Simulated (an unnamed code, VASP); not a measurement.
# Cross-check of TiS2 (1T-TiS2, 3 layers, AA stacking) between VASP and the unnamed code, part 2 of 2

One calculation is typed for both programs; each brings its own data sets. How far apart do they land? The structure shown is the end of the unnamed-code relaxation below.

VASP 6.6.1 and the unnamed code.

So far: Set-up; the unnamed code: relaxation, PBE with D3(BJ).

### Step 3. VASP: single point, PBE with D3(BJ)

Level of this step: PBE with D3(BJ), no spin polarisation; plane waves and PAW (S, Ti_sv) (VASP).

The same cell, functional, mesh and smearing now go to VASP, with its own data sets.

Lines of VASP's logs that name or quote its potential files are left out.

The input, INCAR:

```
SYSTEM = TiS2
PREC = Accurate
ENCUT = 500
EDIFF = 1E-06
NELM = 120
ISMEAR = -1
SIGMA = 0.05
LREAL = .FALSE.
ALGO = Normal
GGA = PE
IVDW = 12
NBANDS = 45
LASPH = .TRUE.
LORBIT = 11
LWAVE = .FALSE.
LCHARG = .FALSE.
ISIF = 2
LDIPOL = .TRUE.
IDIPOL = 3
DIPOL = 0.5 0.5 0.5
LVHAR = .TRUE.
GGA_COMPAT = .FALSE.
NELMDL = -8
KPAR = 2
```

The input, POSCAR:

```
TiS2
1.0
    3.3613998240      0.0000000000      0.0000000000
   -1.6806999120      2.9110576399      0.0000000000
    0.0000000000      0.0000000000     32.9416486768
S Ti
6 3
Direct
    0.6666666667      0.3333333333      0.2876258387
    0.3333333333      0.6666666667      0.3745790303
    0.6666666667      0.3333333333      0.4566257460
    0.3333333333      0.6666666667      0.5433734993
    0.6666666667      0.3333333333      0.6254213234
    0.3333333333      0.6666666667      0.7123745823
    0.0000000000      0.0000000000      0.3312928107
    0.0000000000      0.0000000000      0.4999996287
    0.0000000000      0.0000000000      0.6687075406
```

The input, KPOINTS:

```
Automatic mesh
0
Gamma
12 12 1
0 0 0
```

The projector-augmented-wave data sets are S and Ti_sv (PBE family, release 64).

The run is started by

```bash
$ mpirun -np 2 vasp_std
```

Numbers of over 12 decimals in the logs are rounded to 6 here.

The program printed:

```text
[banner, memory and clock lines left out]
running    2 mpi-ranks, on    1 nodes
 distrk:  each k-point on    1 cores,    2 groups
 distr:  one band on    1 cores,    1 groups

 POSCAR found type information on POSCAR S Ti
 POSCAR found :  2 types and       9 ions
 LDA part: xc-table for (Slater+PW92), standard interpolation
 POSCAR, INCAR and KPOINTS ok, starting setup
 FFT: planning ... GRIDC
 FFT: planning ... GRID_SOFT
 FFT: planning ... GRID
 WAVECAR not read
 entering main loop
       N       E                     dE             d eps       ncg     rms          rms(c)
DAV:   1     0.772536473224E+03    0.77254E+03   -0.33504E+04  1918   0.142E+03
DAV:   2     0.439478535301E+02   -0.72859E+03   -0.70929E+03  2021   0.405E+02
DAV:   3    -0.581252377740E+02   -0.10207E+03   -0.99808E+02  2486   0.139E+02
DAV:   4    -0.697144783644E+02   -0.11589E+02   -0.11561E+02  2828   0.415E+01
DAV:   5    -0.706555936828E+02   -0.94112E+00   -0.94086E+00  2434   0.950E+00
DAV:   6    -0.706862190125E+02   -0.30625E-01   -0.30624E-01  2708   0.211E+00
DAV:   7    -0.706872083577E+02   -0.98935E-03   -0.98934E-03  2522   0.303E-01
DAV:   8    -0.706872264088E+02   -0.18051E-04   -0.18051E-04  2700   0.510E-02    0.257E+01
DAV:   9    -0.625676977076E+02    0.81195E+01   -0.95513E+01  2214   0.559E+01    0.190E+01
DAV:  10    -0.609985803992E+02    0.15691E+01   -0.49130E+01  2262   0.383E+01    0.103E+01
DAV:  11    -0.597885380848E+02    0.12100E+01   -0.10627E+01  2159   0.183E+01    0.448E+00
DAV:  12    -0.598351752996E+02   -0.46637E-01   -0.79477E-01  2535   0.381E+00    0.333E+00
DAV:  13    -0.597358636194E+02    0.99312E-01   -0.47367E-01  2255   0.358E+00    0.188E+00
DAV:  14    -0.597215150010E+02    0.14349E-01   -0.30543E-01  2293   0.259E+00    0.875E-01
[...]
DAV:  22    -0.597168379754E+02   -0.15073E-03   -0.23616E-05  1848   0.210E-02    0.154E-02
DAV:  23    -0.597168977770E+02   -0.59802E-04   -0.72522E-06  1528   0.825E-03    0.117E-02
DAV:  24    -0.597169390094E+02   -0.41232E-04   -0.35060E-06  1647   0.961E-03    0.583E-03
DAV:  25    -0.597169778279E+02   -0.38818E-04   -0.14272E-06  1136   0.499E-03    0.160E-03
DAV:  26    -0.597169862813E+02   -0.84534E-05   -0.62101E-07   913   0.391E-03    0.245E-03
DAV:  27    -0.597169958911E+02   -0.96099E-05   -0.36306E-07   966   0.322E-03    0.111E-03
DAV:  28    -0.597169979845E+02   -0.20934E-05   -0.11233E-07   895   0.135E-03    0.716E-04
DAV:  29    -0.597169987225E+02   -0.73794E-06   -0.40523E-08   855   0.880E-04
   1 F= -.62973009E+02 E0= -.62968478E+02  d E =-.906337E-02
```

From OUTCAR (step 3):

```text
ion  position               nearest neighbor table
   1  0.667  0.333  0.288-   7 2.42   7 2.42   7 2.42
   2  0.333  0.667  0.375-   7 2.41   7 2.41   7 2.41
   3  0.667  0.333  0.457-   8 2.41   8 2.41   8 2.41
   4  0.333  0.667  0.543-   8 2.41   8 2.41   8 2.41
   5  0.667  0.333  0.625-   9 2.41   9 2.41   9 2.41
   6  0.333  0.667  0.712-   9 2.42   9 2.42   9 2.42
   7  0.000  0.000  0.331-   2 2.41   2 2.41   2 2.41   1 2.42   1 2.42   1 2.42
   8  0.000  0.000  0.500-   4 2.41   4 2.41   4 2.41   3 2.41   3 2.41   3 2.41
   9  0.000  0.000  0.669-   5 2.41   5 2.41   5 2.41   6 2.42   6 2.42   6 2.42

  LATTYP: Found a hexagonal cell.
 ALAT       =     3.3613998240
 C/A-ratio  =     9.7999792948

 Subroutine GETGRP returns: Found 12 space group operations
 (whereof 12 operations were pure point group operations)

The static configuration has the point symmetry D_3d.

 Found     19 irreducible k-points:

   k-points           NKPTS =     19   k-points in BZ     NKDIM =     19   number of bands    NBANDS=     45

   dimension x,y,z NGX =    28 NGY =   28 NGZ =  240
   dimension x,y,z NGXF=    56 NGYF=   56 NGZF=  480

   ENCUT  =  500.0 eV  36.75 Ry    6.06 a.u.   6.13  6.13 60.06*2*pi/ulx,y,z

   NELECT =      72.0000    total number of electrons

 k-points in reciprocal lattice and weights: Automatic mesh
   0.00000000  0.00000000  0.00000000       0.007
   0.08333333  0.00000000  0.00000000       0.042
   0.16666667  0.00000000  0.00000000       0.042
   0.25000000  0.00000000  0.00000000       0.042
   0.33333333  0.00000000  0.00000000       0.042
   0.41666667  0.00000000  0.00000000       0.042
   0.50000000  0.00000000  0.00000000       0.021
   0.08333333  0.08333333  0.00000000       0.042
   0.16666667  0.08333333  0.00000000       0.083
[...]
0.33333333  0.25000000  0.00000000       0.083
   0.33333333  0.33333333  0.00000000       0.014

 dipolmoment           0.000000      0.000000     -0.000002 electrons x Angstroem

 average (electrostatic) potential at core
       1 -90.9149       2 -91.0431       3 -91.0247       4 -91.0216       5 -91.0390
       6 -90.9140       7 -81.4839       8 -81.4642       9 -81.4813

 E-fermi :   0.1601

 k-point     1 :       0.0000    0.0000    0.0000
  band No.  band energies     occupation
    ...
     28      -2.0512      2.00000
     29      -1.1438      2.00000
     30      -0.2102      1.99879
     31       0.1792      0.81107
     32       0.1792      0.81107
     33       0.2938      0.12890
     34       0.2938      0.12890
     35       0.3570      0.03822
     36       0.3570      0.03822
     37       0.7172      0.00003
    ...

 k-point     2 :       0.0833    0.0000    0.0000
  band No.  band energies     occupation
    ...
     32      -0.3627      1.99994
     33      -0.2250      1.99910
     34      -0.1506      1.99601
     35      -0.1186      1.99243
     36      -0.0541      1.97279
     37       0.8800      0.00000
     38       0.8848      0.00000
     39       0.8975      0.00000
     40       1.0953      0.00000
     41       1.1237      0.00000
    ...

 k-point     3 :       0.1667    0.0000    0.0000
  band No.  band energies     occupation
    ...
     32      -0.7430      2.00000
     33      -0.7306      2.00000
     34      -0.6126      2.00000
     35      -0.5382      2.00000
     36      -0.2196      1.99899
     37       0.7629      0.00001
     38       0.8192      0.00000
     39       0.8445      0.00000
     40       1.5173      0.00000
     41       1.5517      0.00000
    ...

 Edisp (eV)   -3.25601

  Total      -0.09672    -0.09672    -0.00168    -0.00000    -0.00000     0.00000
  in kB      -0.48074    -0.48074    -0.00834    -0.00000    -0.00000     0.00000
  external pressure =       -0.32 kB  Pullay stress =        0.00 kB

  energy-cutoff  :      500.00
  volume of cell :      322.34
      direct lattice vectors                 reciprocal lattice vectors
     3.361399824  0.000000000  0.000000000     0.297495107  0.171758880  0.000000000
    -1.680699912  2.911057640  0.000000000     0.000000000  0.343517760  0.000000000
     0.000000000  0.000000000 32.941648677     0.000000000  0.000000000  0.030356708

 POSITION                                       TOTAL-FORCE (eV/Angst)
 -----------------------------------------------------------------------------------
      1.68070      0.97035      9.47487        -0.000000      0.000000     -0.006542
     -0.00000      1.94071     12.33925        -0.000000     -0.000000      0.004356
      1.68070      0.97035     15.04200        -0.000000     -0.000000     -0.004996
     -0.00000      1.94071     17.89962        -0.000000      0.000000      0.004996
      1.68070      0.97035     20.60241         0.000000      0.000000     -0.004356
     -0.00000      1.94071     23.46679         0.000000     -0.000000      0.006542
      0.00000      0.00000     10.91333         0.000000     -0.000000     -0.001947
      0.00000      0.00000     16.47081         0.000000      0.000000      0.000000
      0.00000      0.00000     22.02833        -0.000000      0.000000      0.001947
 -----------------------------------------------------------------------------------
    total drift:                                0.000000     -0.000000      0.001229

  FREE ENERGIE OF THE ION-ELECTRON SYSTEM (eV)
  ---------------------------------------------------
  free  energy   TOTEN  =       -62.9730093109 eV

  energy  without entropy=      -62.9639459443  energy(sigma->0) =      -62.96847763

 vacuum level on the upper side and lower side of the slab         5.988         5.988

 total charge
# of ion       s       p       d       tot
------------------------------------------
    1        1.357   2.378   0.000   3.735
    2        1.358   2.380   0.000   3.738
    3        1.358   2.379   0.000   3.736
    4        1.358   2.379   0.000   3.736
    5        1.358   2.380   0.000   3.738
    6        1.357   2.378   0.000   3.735
    7        2.192   6.201   1.821  10.213
    8        2.192   6.201   1.828  10.221
    9        2.192   6.201   1.821  10.213
--------------------------------------------------
tot         14.719  32.876   5.470  53.065

[... 3 further parts left out ...]
```

### Step 4. Differences

Known differences besides the potentials themselves: the cutoff is 420 eV in the unnamed code and 500 eV in VASP; the unnamed code's pressure holds a Pulay correction, VASP's none. Total energies have different zeros and are not compared.

The two programs side by side:

```
                                   quantity  unnamed  VASP  difference
                             pressure (GPa)    0.01  -0.03       +0.04
 work function, lower of the two faces (eV)    5.84   5.83       +0.01
work function, higher of the two faces (eV)    5.84   5.83       +0.01
```

The largest component of a force difference here is 6 meV/Å. Where the cell holds vacuum, a pressure given here is an average over it and none of the material.

### Step 5. Summary of results

- difference in work function, lower of the two faces (single point, PBE with D3(BJ)): 0.0089 eV

In words: The difference in work function, lower of the two faces is 0.0089 eV (single point, PBE with D3(BJ)). How closely two codes agree says nothing of how well the functional describes the real material.

[Lines on the potential files, build, host, timing and source positions are cut from VASP's logs without a mark.]

[Logs are printed without paths, hosts, clocks, repeated set-up lines and the standing remarks that a program may print on its own settings, such as how far it seeks lower states.]

[Hosts, paths, dates, database ids (printed as entryN), source tags and the programs' standing remarks are cut or masked in the printed files.]

[VASP runs that did not converge can be left out without a line of their own.]
